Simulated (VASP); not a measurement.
Here is the system:

```yaml
crystal:
  lattice:
    - [3.00896, 0.00000, 0.00000]
    - [-1.50448, 2.60584, 0.00000]
    - [0.00000, 0.00000, 7.34581]
  atoms:
    - { symbol: Mg, position: [0.00000, 0.00000, 0.00000] }
    - { symbol: Zn, position: [0.33333, 0.66667, 0.66871] }
    - { symbol: Zn, position: [0.66667, 0.33333, 0.33129] }
    - { symbol: O, position: [0.33333, 0.66667, 0.16041] }
    - { symbol: O, position: [0.66667, 0.33333, 0.83959] }
    - { symbol: O, position: [0.00000, 0.00000, 0.50000] }
```

Level of theory: r2SCAN meta-GGA, VASP's PBE PAW potentials (set 64) (plane waves; VASP 6.6.1). Run with 520 eV cut-off, 9×9×4 Γ-centred mesh, tetrahedra with Blöchl corrections, potentials Mg Zn O.

Task: The job: MgZn2O3 (space group P-3m1), 6 atoms, r2SCAN, static run, 520 eV, 9×9×4 Γ-centred mesh, then bands along the high-symmetry path Γ–M–K–Γ–A–L–H–A, L–M, H–K with 6 points per segment in the same run. Roughly how much core time does it take on a busy server core?

Result: About 6 core-minutes (one run on a shared machine, a rough figure). It had 43 irreducible k-points on the mesh (the path's points come on top), 26 bands, up to 1572 plane waves and 24 electronic steps.

The structure comes from a computed database's MgZn2O3 entry (P-3m1); how it stands against other phases isn't given here. It was relaxed first.
